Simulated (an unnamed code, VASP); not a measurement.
## Cross-check of TiS2 between VASP and the unnamed code

Wanted: the spread between two codes on one cell, functional and k mesh. The cell is taken from a series of runs on this material, whose earlier steps may have relaxed, scaled, displaced or heated it; both programs get it as it stands.

Program: the unnamed code. Level of theory: plane waves, with VASP 6.6.1 beside it; LDA. Results are calculated unless marked as measured.

## Step 1: The structure

The cell holds 3 atoms: 1 Ti and 2 S. Its edges and angles: a = 3.420 Å, b = 3.345 Å, c = 29.504 Å, α = 90.0°, β = 90.0°, γ = 120.7°. Vacuum lies along c.

## Step 2: VASP: zone-centre phonons, LDA

Second derivatives magnify differences that forces hide, and they need a tight electronic threshold.

Lines of VASP's logs that name or quote its potential files are left out.

Input file INCAR:

```
SYSTEM = TiS2
PREC = Accurate
ENCUT = 500
EDIFF = 1E-08
NELM = 120
ISMEAR = 1
SIGMA = 0.2
LREAL = .FALSE.
ALGO = Normal
GGA = PW92
NBANDS = 18
LASPH = .TRUE.
LORBIT = 11
LWAVE = .FALSE.
LCHARG = .FALSE.
ISIF = 2
IBRION = 8
GGA_COMPAT = .FALSE.
NELMDL = -8
KPAR = 2
```

Input file POSCAR:

```
TiS2
1.0
    3.4197026617      0.0000000000      0.0000000000
   -1.7098513309      2.8752906586      0.0000000000
    0.0000000000      0.0000000000     29.5040000000
Ti S
1 2
Direct
    0.0000000000      0.0000000000      0.3389370933
    0.3353896045      0.6707792090      0.3861747283
    0.6646103955      0.3292207910      0.2916994583
```

Input file KPOINTS:

```
Automatic mesh
0
Gamma
15 15 1
0 0 0
```

Potentials, in the order of the species: Ti_sv and S (LDA family, release 64).

The run is started by

```console
mpirun -np 2 vasp_std
```

Numbers of over 12 decimals in the logs are rounded to 6 here.

The log of the run:

```text
[banner, memory and clock lines left out]
running    2 mpi-ranks, on    1 nodes
 distrk:  each k-point on    1 cores,    2 groups
 distr:  one band on    1 cores,    1 groups

 POSCAR found type information on POSCAR TiS
 POSCAR found :  2 types and       3 ions
|                                                                             |
|               ----> ADVICE to this user running VASP <----                  |
|                                                                             |
|     You enforced a specific xc type in the INCAR file but a different       |
|     [... a line on the potential file left out ...]
|     I HOPE YOU KNOW WHAT YOU ARE DOING!                                     |
|                                                                             |

 LDA part: xc-table for (Slater(with rela. corr.)+PW92), standard interpolation
 POSCAR, INCAR and KPOINTS ok, starting setup
 FFT: planning ... GRIDC
 FFT: planning ... GRID_SOFT
 FFT: planning ... GRID
 WAVECAR not read
 entering main loop
       N       E                     dE             d eps       ncg     rms          rms(c)
DAV:   1     0.173939388001E+03    0.17394E+03   -0.10579E+04  2816   0.980E+02
DAV:   2     0.162303339271E+01   -0.17232E+03   -0.16830E+03  3056   0.244E+02
DAV:   3    -0.241851242140E+02   -0.25808E+02   -0.25641E+02  3924   0.876E+01
DAV:   4    -0.253459060673E+02   -0.11608E+01   -0.11586E+01  3254   0.181E+01
DAV:   5    -0.254283464275E+02   -0.82440E-01   -0.82427E-01  3576   0.386E+00
DAV:   6    -0.254294783839E+02   -0.11320E-02   -0.11319E-02  3316   0.513E-01
DAV:   7    -0.254295126715E+02   -0.34288E-04   -0.34288E-04  3548   0.807E-02
DAV:   8    -0.254295130225E+02   -0.35093E-06   -0.35092E-06  3462   0.907E-03    0.148E+01
DAV:   9    -0.227860746235E+02    0.26434E+01   -0.27887E+01  3048   0.463E+01    0.104E+01
DAV:  10    -0.222208401654E+02    0.56523E+00   -0.16447E+01  3026   0.320E+01    0.616E+00
DAV:  11    -0.218999309681E+02    0.32091E+00   -0.40034E+00  2550   0.168E+01    0.280E+00
DAV:  12    -0.218157468812E+02    0.84184E-01   -0.41702E-01  2660   0.550E+00    0.863E-01
DAV:  13    -0.218108151130E+02    0.49318E-02   -0.23029E-02  2924   0.115E+00    0.552E-01
DAV:  14    -0.218127345893E+02   -0.19195E-02   -0.93782E-03  2658   0.621E-01    0.465E-01
[...]
DAV:  25    -0.218099990138E+02   -0.10524E-04   -0.72982E-07  2574   0.440E-03    0.632E-04
DAV:  27    -0.218100038973E+02   -0.31747E-05   -0.11598E-07  2476   0.109E-03    0.411E-04
DAV:  28    -0.218100040954E+02   -0.19809E-06   -0.46888E-09  2374   0.460E-04    0.331E-04
DAV:  29    -0.218100044050E+02   -0.30954E-06   -0.35669E-09  1908   0.264E-04    0.134E-04
DAV:  30    -0.218100044936E+02   -0.88577E-07   -0.14586E-09  1904   0.236E-04    0.952E-05
DAV:  31    -0.218100045135E+02   -0.19988E-07    0.11777E-10  1496   0.990E-05    0.773E-05
DAV:  32    -0.218100045292E+02   -0.15697E-07    0.78503E-11  1596   0.620E-05    0.220E-05
DAV:  33    -0.218100045303E+02   -0.11128E-08    0.23343E-10  1492   0.309E-05
   1 F= -.21810005E+02 E0= -.21810954E+02  d E =0.284799E-02
 Linear response reoptimize wavefunctions to high precision
DAV:   1    -0.218100045315E+02   -0.11501E-08    0.24876E-10  1554   0.167E-05
DAV:   2    -0.218100045315E+02   -0.30923E-10    0.25894E-10  1526   0.859E-06
 Linear response DOF=           6
 Linear response progress:
  Degree of freedom:   1/  6
       N       E                     dE             d eps       ncg     rms          rms(c)
RMM:   1    -0.694401019761E+00   -0.69440E+00    0.14982E+01  2321   0.126E+02
RMM:   2    -0.670374621193E+00    0.24026E-01   -0.28592E-01  3923   0.447E+00    0.245E-01
RMM:   3    -0.667793687925E+00    0.25809E-02   -0.23203E-02  4590   0.992E-01    0.127E-01
RMM:   4    -0.667721672017E+00    0.72016E-04   -0.14390E-02  5327   0.486E-01    0.333E-02
[...]
RMM:  18    -0.662327364320E+00   -0.20966E-06   -0.30079E-06  5651   0.151E-03    0.984E-06
RMM:  19    -0.662327431718E+00   -0.67397E-07   -0.28446E-06  6124   0.135E-03    0.148E-05
RMM:  20    -0.662327604376E+00   -0.17266E-06   -0.26310E-06  5646   0.123E-03    0.374E-05
RMM:  21    -0.662327670456E+00   -0.66081E-07   -0.22094E-06  5204   0.113E-03    0.308E-05
RMM:  22    -0.662327649898E+00    0.20559E-07   -0.20484E-06  5630   0.104E-03    0.306E-05
RMM:  23    -0.662327666946E+00   -0.17049E-07   -0.19427E-06  5874   0.952E-04    0.352E-05
 first order change of Fermi-energy   0.80081E-02
 force on displaced ion       1 direction 2 :   0.000  -2.825  -0.738
 Linear response progress:
  Degree of freedom:   3/  6
       N       E                     dE             d eps       ncg     rms          rms(c)
RMM:   1    -0.827066433335E+00   -0.82707E+00    0.18367E+01  2309   0.129E+02
RMM:   2    -0.802629707011E+00    0.24437E-01   -0.26029E-01  3826   0.411E+00    0.264E-01
RMM:   3    -0.798571671092E+00    0.40580E-02   -0.27115E-02  4607   0.102E+00    0.146E-01
RMM:   4    -0.798415769428E+00    0.15590E-03   -0.16987E-02  5166   0.507E-01    0.861E-02
RMM:   5    -0.799179991789E+00   -0.76422E-03   -0.19708E-03  5681   0.202E-01    0.527E-02
RMM:   6    -0.800225860188E+00   -0.10459E-02   -0.42487E-04  5158   0.933E-02    0.121E-02
[...]
RMM:  28    -0.800341620678E+00   -0.55259E-08   -0.60045E-06  5624   0.782E-04    0.366E-04
RMM:  29    -0.800341627504E+00   -0.68251E-08   -0.43968E-06  5402   0.708E-04    0.390E-04
RMM:  30    -0.800341606399E+00    0.21105E-07   -0.27056E-06  5306   0.647E-04    0.405E-04
RMM:  31    -0.800341591063E+00    0.15336E-07   -0.25541E-06  5564   0.590E-04    0.421E-04
 first order change of Fermi-energy  -0.11190E-03
 force on displaced ion       1 direction 3 :   0.000  -0.740 -14.240
 Linear response progress:
  Degree of freedom:   4/  6
       N       E                     dE             d eps       ncg     rms          rms(c)
RMM:   1    -0.114902839435E+00   -0.11490E+00   -0.17494E-01 10046   0.199E+00
RMM:   2    -0.972824945453E-01    0.17620E-01   -0.11870E-02  7990   0.655E-01    0.116E-01
RMM:   3    -0.978433633019E-01   -0.56087E-03   -0.13515E-03  8710   0.213E-01    0.532E-02
RMM:   4    -0.982678745664E-01   -0.42451E-03   -0.57326E-04  9748   0.101E-01    0.208E-02
RMM:   5    -0.984283142160E-01   -0.16044E-03   -0.11895E-04 10347   0.466E-02    0.997E-03
RMM:   6    -0.984036613797E-01    0.24653E-04   -0.26844E-05  9650   0.229E-02    0.651E-03
RMM:   7    -0.984044902041E-01   -0.82882E-06   -0.10723E-05  9746   0.123E-02    0.213E-03
RMM:   8    -0.984141499741E-01   -0.96598E-05   -0.99207E-06 10844   0.582E-03    0.113E-03
RMM:   9    -0.984153920684E-01   -0.12421E-05    0.47124E-06 10729   0.291E-03    0.473E-04
RMM:  10    -0.984156645298E-01   -0.27246E-06   -0.35625E-06 10831   0.158E-03    0.105E-04
RMM:  11    -0.984150186123E-01    0.64592E-06    0.55278E-07 10959   0.902E-04    0.689E-05
RMM:  12    -0.984150870138E-01   -0.68402E-07   -0.28359E-06 10990   0.516E-04    0.508E-05
RMM:  13    -0.984149164791E-01    0.17053E-06    0.10450E-07 11087   0.311E-04    0.235E-05
RMM:  14    -0.984149712108E-01   -0.54732E-07   -0.11409E-06 10993   0.196E-04    0.919E-06
RMM:  15    -0.984150185480E-01   -0.47337E-07    0.11620E-07 11162   0.133E-04    0.678E-06
RMM:  16    -0.984150327678E-01   -0.14220E-07   -0.11144E-07 11095   0.974E-05    0.281E-06
RMM:  17    -0.984150345780E-01   -0.18102E-08   -0.18694E-07 11045   0.771E-05    0.226E-06
RMM:  18    -0.984150429864E-01   -0.84084E-08   -0.92030E-08 10985   0.665E-05    0.136E-06
 first order change of Fermi-energy  -0.18675E-02
 force on displaced ion       2 direction 1 :  -4.236   0.011  -0.002
 Linear response progress:
  Degree of freedom:   5/  6
       N       E                     dE             d eps       ncg     rms          rms(c)
RMM:   1    -0.113805497739E+00   -0.11381E+00   -0.17501E-01  5691   0.200E+00
RMM:   2    -0.963417057792E-01    0.17464E-01   -0.11712E-02  4540   0.647E-01    0.115E-01
RMM:   3    -0.969116371594E-01   -0.56993E-03   -0.13599E-03  4892   0.212E-01    0.539E-02
RMM:   4    -0.973369233913E-01   -0.42529E-03   -0.55744E-04  5192   0.106E-01    0.264E-02
RMM:   5    -0.974432793472E-01   -0.10636E-03   -0.11851E-04  5150   0.631E-02    0.191E-02
RMM:   6    -0.974959322537E-01   -0.52653E-04   -0.33081E-05  5244   0.341E-02    0.696E-03
RMM:   7    -0.974731037609E-01    0.22828E-04   -0.19795E-05  5928   0.171E-02    0.256E-03
RMM:   8    -0.974800136334E-01   -0.69099E-05   -0.48935E-05  6100   0.727E-03    0.915E-04
RMM:   9    -0.974843169788E-01   -0.43033E-05    0.11897E-05  6167   0.361E-03    0.590E-04
RMM:  10    -0.974855883486E-01   -0.12714E-05   -0.68521E-06  6095   0.199E-03    0.264E-04
RMM:  11    -0.974848739306E-01    0.71442E-06    0.41044E-06  6268   0.112E-03    0.120E-04
RMM:  12    -0.974846964625E-01    0.17747E-06   -0.63195E-06  6258   0.645E-04    0.918E-05
RMM:  13    -0.974846208121E-01    0.75650E-07   -0.11652E-07  6261   0.377E-04    0.389E-05
RMM:  14    -0.974846124562E-01    0.83560E-08   -0.17389E-06  6312   0.227E-04    0.185E-05
RMM:  15    -0.974846579893E-01   -0.45533E-07   -0.59068E-08  6167   0.151E-04    0.143E-05
RMM:  16    -0.974846676179E-01   -0.96285E-08   -0.37039E-07  6283   0.105E-04    0.642E-06
RMM:  17    -0.974847176100E-01   -0.49992E-07    0.15126E-07  5894   0.832E-05    0.790E-06
RMM:  18    -0.974846987194E-01    0.18891E-07   -0.47972E-08  6141   0.684E-05    0.297E-06
RMM:  19    -0.974846946953E-01    0.40240E-08   -0.19002E-07  6153   0.579E-05    0.157E-06
RMM:  20    -0.974846907571E-01    0.39382E-08   -0.98248E-08  6095   0.516E-05    0.114E-06
 first order change of Fermi-energy  -0.12645E+00
 force on displaced ion       2 direction 2 :   0.000  -4.324  -0.350
 Linear response progress:
  Degree of freedom:   6/  6
       N       E                     dE             d eps       ncg     rms          rms(c)
RMM:   1    -0.167860792228E+00   -0.16786E+00   -0.17245E-01  5703   0.206E+00
RMM:   2    -0.148762326764E+00    0.19098E-01   -0.12734E-02  4688   0.638E-01    0.180E-01
RMM:   3    -0.149112362761E+00   -0.35004E-03   -0.14036E-03  4391   0.269E-01    0.135E-01
RMM:   4    -0.149171182147E+00   -0.58819E-04   -0.69427E-04  4618   0.205E-01    0.694E-02
RMM:   5    -0.149274360071E+00   -0.10318E-03   -0.27296E-04  4793   0.104E-01    0.293E-02
RMM:   6    -0.149313487040E+00   -0.39127E-04   -0.10783E-04  5448   0.547E-02    0.172E-02
RMM:   7    -0.149280334610E+00    0.33152E-04   -0.23620E-05  5731   0.274E-02    0.942E-03
RMM:   8    -0.149269063483E+00    0.11271E-04   -0.20675E-05  5354   0.146E-02    0.331E-03
RMM:   9    -0.149279751756E+00   -0.10688E-04   -0.11776E-05  5865   0.740E-03    0.192E-03
RMM:  10    -0.149275787031E+00    0.39647E-05    0.13710E-05  5748   0.413E-03    0.492E-04
RMM:  11    -0.149274628966E+00    0.11581E-05   -0.95264E-06  5978   0.213E-03    0.310E-04
RMM:  12    -0.149273341222E+00    0.12877E-05   -0.10309E-06  5920   0.107E-03    0.807E-05
RMM:  13    -0.149272880941E+00    0.46028E-06   -0.36252E-06  5469   0.740E-04    0.206E-04
RMM:  14    -0.149272608150E+00    0.27279E-06   -0.52365E-07  5807   0.471E-04    0.672E-05
RMM:  15    -0.149272322720E+00    0.28543E-06   -0.74442E-07  5445   0.334E-04    0.867E-05
RMM:  16    -0.149272143527E+00    0.17919E-06    0.15118E-08  5711   0.239E-04    0.188E-05
RMM:  17    -0.149272123367E+00    0.20160E-07   -0.83581E-08  6094   0.136E-04    0.264E-05
RMM:  18    -0.149272115837E+00    0.75298E-08   -0.16969E-07  5768   0.998E-05    0.106E-05
RMM:  19    -0.149272105968E+00    0.98698E-08   -0.27135E-08  5338   0.907E-05    0.899E-06
 first order change of Fermi-energy  -0.67550E+00
 force on displaced ion       2 direction 3 :   0.000  -0.331  -9.919
 Linear response finished
```

OUTCAR, selected parts (step 2):

```text
ion  position               nearest neighbor table
   1  0.000  0.000  0.339-   3 2.38   2 2.38   3 2.40   2 2.40   3 2.40   2 2.40
   2  0.335  0.671  0.386-   1 2.38   1 2.40   1 2.40
   3  0.665  0.329  0.292-   1 2.38   1 2.40   1 2.40

  LATTYP: Found a base centered orthorhombic cell.
 ALAT       =     3.4197026617
 B/A-ratio  =     1.6816027258
 C/A-ratio  =     8.6276506816

 Subroutine GETGRP returns: Found  4 space group operations
 (whereof  2 operations were pure point group operations)

The static configuration has the point symmetry C_1h.
 The point group associated with its full space group is C_2h.

 Found     64 irreducible k-points:

   k-points           NKPTS =     64   k-points in BZ     NKDIM =     64   number of bands    NBANDS=     18

   dimension x,y,z NGX =    28 NGY =   24 NGZ =  216
   dimension x,y,z NGXF=    56 NGYF=   48 NGZF=  432

   ENCUT  =  500.0 eV  36.75 Ry    6.06 a.u.   6.23  6.10 53.79*2*pi/ulx,y,z

   NELECT =      24.0000    total number of electrons

 k-points in reciprocal lattice and weights: Automatic mesh
   0.00000000  0.00000000  0.00000000       0.004
   0.06666667  0.00000000  0.00000000       0.018
   0.13333333  0.00000000  0.00000000       0.018
   0.20000000 -0.00000000  0.00000000       0.018
   0.26666667  0.00000000  0.00000000       0.018
   0.33333333  0.00000000  0.00000000       0.018
   0.40000000 -0.00000000  0.00000000       0.018
   0.46666667 -0.00000000  0.00000000       0.018
   0.00000000  0.06666667  0.00000000       0.009
[...]
0.00000000  0.46666667  0.00000000       0.009
   0.06666667  0.46666667  0.00000000       0.009

 average (electrostatic) potential at core
       1 -85.2800       2 -95.2900       3 -95.2900

  Total       -1.4570028     -0.2968832     -0.0109625      0.0000000      0.0017276     -0.0000000
  in kB       -8.0467402     -1.6396275     -0.0605436      0.0000000      0.0095412     -0.0000000
  external PRESSURE =      -3.2489704 kB  Pullay stress =       0.0000000 kB

  energy-cutoff  :      500.00
  volume of cell :      290.10
      direct lattice vectors                 reciprocal lattice vectors
     3.419702662  0.000000000  0.000000000     0.292423084  0.173895463  0.000000000
    -1.709851331  2.875290659  0.000000000     0.000000000  0.347790926  0.000000000
     0.000000000  0.000000000 29.504000000     0.000000000  0.000000000  0.033893709

 POSITION                                       TOTAL-FORCE (eV/Angst)
 -----------------------------------------------------------------------------------
      0.00000      0.00000     10.00000         0.000000     -0.000000      0.000000
     -0.00000      1.92869     11.39370        -0.000000      0.000747      0.005498
      1.70985      0.94661      8.60630         0.000000     -0.000747     -0.005498
 -----------------------------------------------------------------------------------
    total drift:                               -0.000000      0.000000      0.000035

 Eigenvectors and eigenvalues of the dynamical matrix
 ----------------------------------------------------

   1 f  =   11.289273 THz    70.932595 2PiTHz  376.569619 cm-1    46.688661 meV
             X         Y         Z           dx          dy          dz
      0.000000  0.000000 10.000000     0.000000   -0.048776   -0.754877
     -0.000000  1.928685 11.393699    -0.000000    0.030204    0.461496
      1.709851  0.946605  8.606301    -0.000000    0.030204    0.461496

   2 f  =    9.849067 THz    61.883516 2PiTHz  328.529527 cm-1    40.732452 meV
             X         Y         Z           dx          dy          dz
      0.000000  0.000000 10.000000     0.000000    0.000000   -0.000000
     -0.000000  1.928685 11.393699    -0.000000    0.039133    0.706023
      1.709851  0.946605  8.606301     0.000000   -0.039133   -0.706023

   3 f  =    7.418515 THz    46.611903 2PiTHz  247.455017 cm-1    30.680498 meV
             X         Y         Z           dx          dy          dz
      0.000000  0.000000 10.000000     0.000000    0.000000    0.000000
     -0.000000  1.928685 11.393699    -0.000000    0.706023   -0.039133
      1.709851  0.946605  8.606301     0.000000   -0.706023    0.039133

   4 f  =    7.313266 THz    45.950606 2PiTHz  243.944300 cm-1    30.245225 meV
             X         Y         Z           dx          dy          dz
      0.000000  0.000000 10.000000     0.000000    0.000000   -0.000000
     -0.000000  1.928685 11.393699     0.707107    0.000000   -0.000000
      1.709851  0.946605  8.606301    -0.707107   -0.000000    0.000000

   5 f  =    5.095129 THz    32.013638 2PiTHz  169.955199 cm-1    21.071750 meV
             X         Y         Z           dx          dy          dz
      0.000000  0.000000 10.000000    -0.756851    0.000000   -0.000000
     -0.000000  1.928685 11.393699     0.462156   -0.000000    0.000000
      1.709851  0.946605  8.606301     0.462156   -0.000000    0.000000

   6 f  =    4.973008 THz    31.246329 2PiTHz  165.881681 cm-1    20.566698 meV
             X         Y         Z           dx          dy          dz
      0.000000  0.000000 10.000000     0.000000    0.755502   -0.049367
     -0.000000  1.928685 11.393699    -0.000000   -0.460984    0.029720
      1.709851  0.946605  8.606301    -0.000000   -0.460984    0.029720

   7 f/i=    0.001427 THz     0.008964 2PiTHz    0.047589 cm-1     0.005900 meV
             X         Y         Z           dx          dy          dz
      0.000000  0.000000 10.000000     0.653588   -0.000000    0.000000
     -0.000000  1.928685 11.393699     0.535174   -0.000000    0.000000
      1.709851  0.946605  8.606301     0.535174   -0.000000    0.000000

   8 f/i=    0.003657 THz     0.022975 2PiTHz    0.121972 cm-1     0.015123 meV
             X         Y         Z           dx          dy          dz
      0.000000  0.000000 10.000000     0.000000    0.259951   -0.599717
     -0.000000  1.928685 11.393699     0.000000    0.213490   -0.490718
      1.709851  0.946605  8.606301     0.000000    0.213490   -0.490718

   9 f/i=    0.006188 THz     0.038882 2PiTHz    0.206420 cm-1     0.025593 meV
             X         Y         Z           dx          dy          dz
      0.000000  0.000000 10.000000    -0.000000    0.599385    0.260891
     -0.000000  1.928685 11.393699    -0.000000    0.490921    0.212916
      1.709851  0.946605  8.606301    -0.000000    0.490921    0.212916

 ELASTIC MODULI CONTR FROM IONIC RELAXATION (kBar)
 Direction    XX          YY          ZZ          XY          YZ          ZX
 --------------------------------------------------------------------------------
 XX         -87.9170    -63.0591   -143.4356      0.0000     42.5278     -0.0000
 YY         -63.0591    -93.4670   -145.7141      0.0000    -54.9409      0.0000
 ZZ        -143.4356   -145.7141   -272.0493      0.0000     -6.4892      0.0000
 XY           0.0000      0.0000      0.0000    -13.0951      0.0000     41.4133
 YZ          42.5278    -54.9409     -6.4892      0.0000   -171.9216      0.0000
 ZX          -0.0000      0.0000      0.0000     41.4133      0.0000   -130.9691
 --------------------------------------------------------------------------------
```

(Continued in part 2 of 2.)

[Lines on the potential files, build, host, timing and source positions are cut from VASP's logs without a mark.]

[Logs are printed without paths, hosts, clocks, repeated set-up lines and the standing remarks that a program may print on its own settings, such as how far it seeks lower states.]

[Hosts, paths, dates, database ids (printed as entryN), source tags and the programs' standing remarks are cut or masked in the printed files.]

[VASP runs that did not converge can be left out without a line of their own.]
